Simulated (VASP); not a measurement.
Input:

```
Mg2Si
1.0
    0.00000     3.20164     3.20164
    3.20164     0.00000     3.20164
    3.20164     3.20164     0.00000
Mg Si
2 1
Direct
  0.25000   0.25000   0.25000
  0.75000   0.75000   0.75000
  0.00000   0.00000   0.00000
```

Method: revTPSS meta-GGA, VASP's PBE PAW potentials (set 64) (plane waves; VASP). Settings: 520 eV cut-off, 6×6×6 Γ-centred mesh, Gaussian smearing of 0.050 eV, potentials Mg Si.

**Question.** Estimate the energy per atom (σ→0), pressure, band gap (on the k-mesh) with the smallest direct gap where there is one.

**Answer.** 
| Quantity | Value |
|---|---|
| band gap (on the k-mesh) | 0.11 eV |
| smallest direct gap (on the k-mesh) | 1.82 eV |
| energy per atom (σ→0) | -4.435 eV/atom |
| pressure | -1.61 GPa |

The absolute energy has meaning only against runs of the same code, potentials and settings.

The compound is Mg2Si in the antifluorite structure. This cell is one point of a volume scan, at 1.03 of the reference volume.
